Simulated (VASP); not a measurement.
A convergence study with VASP on AgBr (space group no. 225 when undisturbed): a few settings are varied, all else stays as given below, so the limit is that of these other settings. One atom is moved off its site, so that forces are finite.

```yaml
crystal:
  lattice:
    - [0.00000, 2.89365, 2.89365]
    - [2.89365, 0.00000, 2.89365]
    - [2.89365, 2.89365, 0.00000]
  atoms:
    - { symbol: Ag, position: [0.00864, 0.00864, 0.99136] }
    - { symbol: Br, position: [0.50000, 0.50000, 0.50000] }
```

The numbers are results of PBE GGA, VASP's PBE PAW potentials (set 64) (plane waves; VASP), not measurements. The last row used: 300 eV cut-off, 7×7×7 Γ-centred mesh, Fermi-Dirac smearing of 0.010 eV, potentials Ag Br.

```json
[
 {"setting": "NBANDS = 9", "pressure (GPa)": "1.05", "irreducible k-points": "40"},
 {"setting": "NBANDS = 10", "pressure (GPa)": "1.06", "irreducible k-points": "40"},
 {"setting": "NBANDS = 11", "pressure (GPa)": "1.04", "irreducible k-points": "40"},
 {"setting": "NBANDS = 12", "pressure (GPa)": "1.04", "irreducible k-points": "40"},
 {"setting": "NBANDS = 13", "pressure (GPa)": "1.04", "irreducible k-points": "40"},
 {"setting": "NBANDS = 15", "pressure (GPa)": "1.04", "irreducible k-points": "40"},
 {"setting": "NBANDS = 19", "pressure (GPa)": "1.04", "irreducible k-points": "40"},
 {"setting": "NBANDS = 25", "pressure (GPa)": "1.04", "irreducible k-points": "40"},
 {"setting": "NBANDS = 41", "pressure (GPa)": "1.04", "irreducible k-points": "40"}
]
```

VASP warned of too few bands at NBANDS = 9.

Left out are rungs that failed or repeat a setting and relaxations that didn't move; long series are thinned to 24 rows.

The structure is a typed AgBr crystal (space group no. 225). The cell was not relaxed at this level, it is distorted from the ideal structure. At NBANDS = 9 the filled bands of this insulator leave no empty one, which is what the warning is about; from 10 on there are empty bands. Empty bands add nothing to an insulator's density, so the small differences in pressure come from how well the iterative solver converges.
